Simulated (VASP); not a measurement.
# CaHI (P4/nmm) in VASP: single point with r2SCAN

Aim: the single point of CaHI with r2SCAN.

Everything below comes from runs of VASP 6.6.1. Logs are shortened: lines on timing, memory, paths and dates and some standing lists are left out, and cuts for length are marked.

## (1) The cell of the first run

It takes space group P4/nmm (No. 129, tetragonal). Conventional cell: a = 4.567 Å, b = 4.567 Å, c = 7.506 Å, α = 90.00°, β = 90.00°, γ = 90.00°. Within 4.6 Å of I (site symmetry 4mm) lie 4 H at 3.44 Å and 6 Ca at 3.46 to 3.90 Å and 8 I at 4.00 to 4.57 Å. Within 3.7 Å of Ca (site symmetry 4mm) lie 4 H at 2.64 Å and 5 I at 3.46 to 3.61 Å. Within 3.5 Å of H (site symmetry -4m2) lie 4 Ca at 2.64 Å and 4 H at 3.23 Å and 4 I at 3.44 Å.

## (2) Single point, r2SCAN

File POSCAR:

```
CaHI
1.0
    4.5665130000      0.0000000000      0.0000000000
    0.0000000000      4.5665130000      0.0000000000
    0.0000000000      0.0000000000      7.5062780000
I Ca H
2 2 2
Direct
    0.2500000000      0.2500000000      0.6578000000
    0.7500000000      0.7500000000      0.3422000000
    0.2500000000      0.2500000000      0.1767000000
    0.7500000000      0.7500000000      0.8233000000
    0.7500000000      0.2500000000      0.0000000000
    0.2500000000      0.7500000000      0.0000000000
```

File INCAR.step1:

```
SYSTEM = CaHI
  PREC = Accurate
  ENCUT = 520
  ISMEAR = -1
  SIGMA = 0.0206
  LREAL = .FALSE.
  LASPH = .TRUE.
  NELM = 80
  NBANDS = 27
  GGA = PE
  ALGO = Normal
  EDIFF = 1E-4
  LWAVE = .TRUE.
  LCHARG = .FALSE.
```

File INCAR.step2:

```
SYSTEM = CaHI
  PREC = Accurate
  ENCUT = 520
  EDIFF = 1E-6
  ISMEAR = -1
  SIGMA = 0.0206
  LREAL = .FALSE.
  LASPH = .TRUE.
  NELM = 80
  ALGO = Normal
  ISIF = 2
  LWAVE = .FALSE.
  LCHARG = .FALSE.
  METAGGA = R2SCAN
  LMIXTAU = .TRUE.
  NBANDS = 27
  ISTART = 1
```

File KPOINTS:

```
regular mesh
0
G
  6 6 4
  0 0 0
```

Potentials or basis: VASP PAW PBE potentials, release 64 (I, Ca_sv, H).

On the command line:

```sh
$ cat potpaw_PBE.64/I/POTCAR potpaw_PBE.64/Ca_sv/POTCAR potpaw_PBE.64/H/POTCAR > POTCAR
$ cp INCAR.step1 INCAR
$ mpirun -np 1 vasp_std > vasp.out
$ cp INCAR.step2 INCAR
$ mpirun -np 1 vasp_std > vasp.out
```

OUTCAR:

```text
SYSTEM = CaHI
   PREC = Accurate
   ENCUT = 520
   EDIFF = 1E-6
   ISMEAR = -1
   LREAL = .FALSE.
   LASPH = .TRUE.
   NELM = 80
   ISIF = 2
   METAGGA = R2SCAN
   ISTART = 1

 ion  position               nearest neighbor table
   1  0.250  0.250  0.658-
   2  0.750  0.750  0.342-
   3  0.250  0.250  0.177-
   4  0.750  0.750  0.823-
   5  0.750  0.250  0.000-
   6  0.250  0.750  0.000-

  LATTYP: Found a simple tetragonal cell.
 ALAT       =     4.5665130000
 C/A-ratio  =     1.6437658231

  Lattice vectors:

 A1 = (   4.5665130000,   0.0000000000,   0.0000000000)
 A2 = (   0.0000000000,   4.5665130000,   0.0000000000)
 A3 = (   0.0000000000,   0.0000000000,   7.5062780000)

Analysis of symmetry for initial positions (statically):
=====================================================================
 Subroutine PRICEL returns:
 Original cell was already a primitive cell.

 Routine SETGRP: Setting up the symmetry group for a
 simple tetragonal supercell.

 Subroutine GETGRP returns: Found 16 space group operations
 (whereof  4 operations were pure point group operations)
 out of a pool of 16 trial point group operations.

The static configuration has the point symmetry C_2h.
 The point group associated with its full space group is D_4h.

Analysis of symmetry for dynamics (positions and initial velocities):
=====================================================================
 Subroutine PRICEL returns:
 Original cell was already a primitive cell.

 Routine SETGRP: Setting up the symmetry group for a
 simple tetragonal supercell.

 Subroutine GETGRP returns: Found 16 space group operations
 (whereof  4 operations were pure point group operations)
 out of a pool of 16 trial point group operations.

The dynamic configuration has the point symmetry C_2h.
 The point group associated with its full space group is D_4h.

 Subroutine INISYM returns: Found 16 space group operations
 (whereof  4 operations are pure point group operations),
 and found     1 'primitive' translations

----------------------------------------------------------------------------------------

                                     Primitive cell

  volume of cell :     156.5287

  direct lattice vectors                    reciprocal lattice vectors
     4.566513000  0.000000000  0.000000000     0.218985471  0.000000000  0.000000000
     0.000000000  4.566513000  0.000000000     0.000000000  0.218985471  0.000000000
     0.000000000  0.000000000  7.506278000     0.000000000  0.000000000  0.133221818

  length of vectors
     4.566513000  4.566513000  7.506278000     0.218985471  0.218985471  0.133221818

  position of ions in fractional coordinates (direct lattice)
     0.250000000  0.250000000  0.657800000
     0.750000000  0.750000000  0.342200000
     0.250000000  0.250000000  0.176700000
     0.750000000  0.750000000  0.823300000
     0.750000000  0.250000000  0.000000000
     0.250000000  0.750000000  0.000000000

  ion indices of the primitive-cell ions
   primitive index   ion index
                 1           1
                 2           2
                 3           3
                 4           4
                 5           5
                 6           6

----------------------------------------------------------------------------------------

 KPOINTS: regular mesh

Automatic generation of k-mesh.
 Grid dimensions read from file:
 generate k-points for:    6    6    4

 Generating k-lattice:

  Cartesian coordinates                     Fractional coordinates (reciprocal lattice)
     0.036497578  0.000000000  0.000000000     0.166666667  0.000000000  0.000000000
     0.000000000  0.036497578  0.000000000     0.000000000  0.166666667  0.000000000
     0.000000000  0.000000000  0.033305454     0.000000000  0.000000000  0.250000000

  Length of vectors
     0.036497578  0.036497578  0.033305454

  Shift w.r.t. Gamma in fractional coordinates (k-lattice)
     0.000000000  0.000000000  0.000000000

 Subroutine IBZKPT returns following result:
 ===========================================

 Found     30 irreducible k-points:

 Following reciprocal coordinates:
            Coordinates               Weight
  0.000000  0.000000  0.000000      1.000000
  0.166667  0.000000  0.000000      4.000000
  0.333333  0.000000  0.000000      4.000000
  0.500000  0.000000  0.000000      2.000000
  0.166667  0.166667  0.000000      4.000000
  0.333333  0.166667  0.000000      8.000000
[... 16 lines left out ...]
  0.333333  0.000000  0.500000      4.000000
  0.500000  0.000000  0.500000      2.000000
 [... further k-points ...]
   k-points           NKPTS =     30   k-points in BZ     NKDIM =     30   number of bands    NBANDS=     27
   number of dos      NEDOS =    301   number of ions     NIONS =      6
   total plane-waves  NPLWV =  72576
   dimension x,y,z NGX =    36 NGY =   36 NGZ =   56
   dimension x,y,z NGXF=    72 NGYF=   72 NGZF=  112
   ions per type =               2   2   2
   NGX,Y,Z   is equivalent  to a cutoff of  13.11, 13.11, 12.40 a.u.
   NGXF,Y,Z  is equivalent  to a cutoff of  26.21, 26.21, 24.81 a.u.
 SYSTEM =  CaHI
   PREC   = accura    normal or accurate (medium, high low for compatibility)
   ISTART =      1    job   : 0-new  1-cont  2-samecut
   ICHARG =      0    charge: 1-file 2-atom 10-const
   ISPIN  =      1    spin polarized calculation?
   LNONCOLLINEAR =      F non collinear calculations
   LSORBIT =      F    spin-orbit coupling
   LASPH  =      T    aspherical Exc in radial PAW
   ENCUT  =  520.0 eV  38.22 Ry    6.18 a.u.   8.49  8.49 13.96*2*pi/ulx,y,z
   NELM   =     80;   NELMIN=  2; NELMDL=  0     # of ELM steps
   EDIFF  = 0.1E-05   stopping-criterion for ELM
   LREAL  =      F    real-space projection
   EDIFFG = 0.1E-04   stopping-criterion for IOM
   NSW    =      0    number of steps for IOM
   IBRION =     -1    ionic relax: 0-MD 1-quasi-New 2-CG
   NFREE  =      0    steps in history (QN), initial steepest desc. (CG)
   ISIF   =      2    stress and relaxation
   ISYM   =      2    0-nonsym 1-usesym 2-fastsym
   POTIM  = 0.5000    time-step for ionic-motion
   TEBEG  =    0.0;   TEEND  =   0.0 temperature during run
   PSTRESS=    0.0 pullay stress
   NELECT =      36.0000    total number of electrons
   NUPDOWN=      -1.0000    fix difference up-down
   EMIN   =  10.00;   EMAX   =-10.00  energy-range for DOS
   EFERMI =   0.00;   METHOD = LEGACY
   ISMEAR =    -1;   SIGMA  =   0.02  broadening in eV -4-tet -1-fermi 0-gaus
   EFERMI_NEDOS =   21; number of points for ismear=-14 and -15
   IALGO  =     38    algorithm
   IMIX   =      4    mixing-type and parameters
     AMIX     =   0.40;   BMIX     =  1.00
     AMIX_MAG =   1.60;   BMIX_MAG =  1.00
  volume/ion in A,a.u.               =      26.09       176.05
  Fermi-wavevector in a.u.,A,eV,Ry     =   1.003023  1.895439 13.688217  1.006056
  Thomas-Fermi vector in A             =   2.135548
   LORBIT       =      0    0 simple, 1 ext, 2 COOP (PROOUT), +10 PAW based schemes
   METAGGA = R2SCAN    functional components
   LHFCALC =     F    Hartree Fock is set to
   AEXX    =    0.0000 exact exchange contribution
   IVDW    =     0    specifies the selected vdW correction
   LEPSILON=     F    determine dielectric tensor
   LRPA    =     F    only Hartree local field effects (RPA)
 non-spin polarized calculation
  energy-cutoff  :      520.00
  volume of cell :      156.53
 maximum number of plane-waves:      4254
 NGX is ok and might be reduce to    36
   NGX = 17   NGY = 17   NGZ = 27

 number of electron      35.9999999 magnetization

 Free energy of the ion-electron system (eV)
  ---------------------------------------------------
  ext. energy  EPLUGINS =         0.00000000
  ---------------------------------------------------
  free energy    TOTEN  =       -76.85005196 eV

  energy without entropy =      -76.85005196  energy(sigma->0) =      -76.85005196

 E-fermi :   2.4260     XC(G=0):  -8.7270

 val. band max:        1.9027369548   @ k =   0.0000   0.0000   0.5000
 cond. band min:       5.2092255209   @ k =   0.5000   0.5000   0.0000
 fundamental gap:      3.3064885660
 Fermi energy:         2.4259814609

 k-point     1 :       0.0000    0.0000    0.0000
  band No.  band energies     occupation
      1     -40.4284      2.00000
      2     -40.4250      2.00000
      3     -20.5404      2.00000
      4     -20.5146      2.00000
      5     -20.4883      2.00000
      6     -20.4883      2.00000
[... 19 lines left out ...]
     26       7.0546      0.00000
     27       7.0673      0.00000

 k-point     2 :       0.1667    0.0000    0.0000
  band No.  band energies     occupation
      1     -40.4280      2.00000
      2     -40.4251      2.00000
      3     -20.5388      2.00000
      4     -20.5175      2.00000
      5     -20.4898      2.00000
      6     -20.4869      2.00000
[... 19 lines left out ...]
     26       7.1681      0.00000
     27       7.3182      0.00000

 k-point     3 :       0.3333    0.0000    0.0000
  band No.  band energies     occupation
      1     -40.4272      2.00000
      2     -40.4255      2.00000
      3     -20.5351      2.00000
      4     -20.5241      2.00000
      5     -20.4922      2.00000
      6     -20.4866      2.00000
[... 19 lines left out ...]
     26       7.1142      0.00000
     27       7.6588      0.00000

 k-point     4 :       0.5000    0.0000    0.0000
  band No.  band energies     occupation
      1     -40.4262      2.00000
      2     -40.4262      2.00000
      3     -20.5304      2.00000
      4     -20.5304      2.00000
      5     -20.4921      2.00000
      6     -20.4921      2.00000
[... 19 lines left out ...]
     26       7.3087      0.00000
     27       7.6146      0.00000

 k-point     5 :       0.1667    0.1667    0.0000
  band No.  band energies     occupation
      1     -40.4277      2.00000
      2     -40.4252      2.00000
      3     -20.5373      2.00000
      4     -20.5188      2.00000
      5     -20.4928      2.00000
      6     -20.4853      2.00000
[... 19 lines left out ...]
     26       7.1397      0.00000
     27       7.4200      0.00000

 k-point     6 :       0.3333    0.1667    0.0000
  band No.  band energies     occupation
      1     -40.4269      2.00000
      2     -40.4255      2.00000
      3     -20.5336      2.00000
      4     -20.5233      2.00000
      5     -20.4958      2.00000
      6     -20.4893      2.00000
[... 444 lines left out ...]
      1     -40.4283      2.00000
      2     -40.4251      2.00000
      3     -20.5385      2.00000
      4     -20.5168      2.00000
      5     -20.4881      2.00000
      6     -20.4881      2.00000
[... 19 lines left out ...]
     26       7.2013      0.00000
     27       7.6113      0.00000

 k-point    22 :       0.1667    0.0000    0.5000
  band No.  band energies     occupation
      1     -40.4280      2.00000
      2     -40.4252      2.00000
      3     -20.5374      2.00000
      4     -20.5195      2.00000
      5     -20.4894      2.00000
      6     -20.4868      2.00000
[... 19 lines left out ...]
     26       7.2984      0.00000
     27       7.4670      0.00000

 k-point    23 :       0.3333    0.0000    0.5000
  band No.  band energies     occupation
      1     -40.4272      2.00000
      2     -40.4255      2.00000
      3     -20.5348      2.00000
      4     -20.5259      2.00000
      5     -20.4915      2.00000
      6     -20.4860      2.00000
[... 19 lines left out ...]
     26       7.2542      0.00000
     27       7.5566      0.00000

 k-point    24 :       0.5000    0.0000    0.5000
  band No.  band energies     occupation
      1     -40.4262      2.00000
      2     -40.4262      2.00000
      3     -20.5315      2.00000
      4     -20.5315      2.00000
      5     -20.4912      2.00000
      6     -20.4912      2.00000
[... 19 lines left out ...]
     26       7.0805      0.00000
     27       7.3364      0.00000

 [... further k-points ...]

------------------------ aborting loop because EDIFF is reached ----------------------------------------

  FORCE on cell =-STRESS in cart. coord.  units (eV):
  Direction    XX          YY          ZZ          XY          YZ          ZX
  --------------------------------------------------------------------------------------
  -------------------------------------------------------------------------------------
  Total       -5.3871279     -5.3871279     -2.0852954      0.0000000     -0.0000000      0.0000000
  in kB      -55.1408972    -55.1408972    -21.3444088      0.0000000     -0.0000000      0.0000000
  external PRESSURE =     -43.8754011 kB  Pullay stress =       0.0000000 kB

 VOLUME and BASIS-vectors are now :
 -----------------------------------------------------------------------------
  energy-cutoff  :      520.00
  volume of cell :      156.53
      direct lattice vectors                 reciprocal lattice vectors
     4.566513000  0.000000000  0.000000000     0.218985471  0.000000000  0.000000000
     0.000000000  4.566513000  0.000000000     0.000000000  0.218985471  0.000000000
     0.000000000  0.000000000  7.506278000     0.000000000  0.000000000  0.133221818

 POSITION                                       TOTAL-FORCE (eV/Angst)
 -----------------------------------------------------------------------------------
      1.14163      1.14163      4.93763         0.000000      0.000000     -0.011106
      3.42488      3.42488      2.56865        -0.000000      0.000000      0.011106
      1.14163      1.14163      1.32636        -0.000000      0.000000     -0.555432
      3.42488      3.42488      6.17992        -0.000000      0.000000      0.555432
      3.42488      1.14163      0.00000        -0.000000      0.000000     -0.000000
      1.14163      3.42488      0.00000         0.000000      0.000000      0.000000
 -----------------------------------------------------------------------------------
    total drift:                                0.000000      0.000000      0.000000

  FREE ENERGIE OF THE ION-ELECTRON SYSTEM (eV)
  ---------------------------------------------------
  free  energy   TOTEN  =       -76.8500519554 eV

  energy  without entropy=      -76.8500519554  energy(sigma->0) =      -76.85005196
```

Wall time 4 min (1 thread of AMD EPYC 9R45 (Zen 5), shared host); peak memory 0.33 GiB.

Results:

```
Free energy            : -76.8501 eV
Pressure               : -4.4 GPa
Largest force          : 0.555 eV/Å
Band gap on the k mesh : 3.31 eV (least direct gap 3.44 eV)
```

Forces in eV/Å, atoms in the order of the input:
```
I    0.000  0.000 -0.011
I    0.000  0.000  0.011
Ca   0.000  0.000 -0.555
Ca   0.000  0.000  0.555
H    0.000  0.000  0.000
H    0.000  0.000  0.000
```

Caveat: the cell stands under tension; the PAW data sets were made with another functional, which shifts forces and pressure a little; spin-orbit coupling is left out, which moves the levels of the heavy elements. A k mesh can miss the band edges.
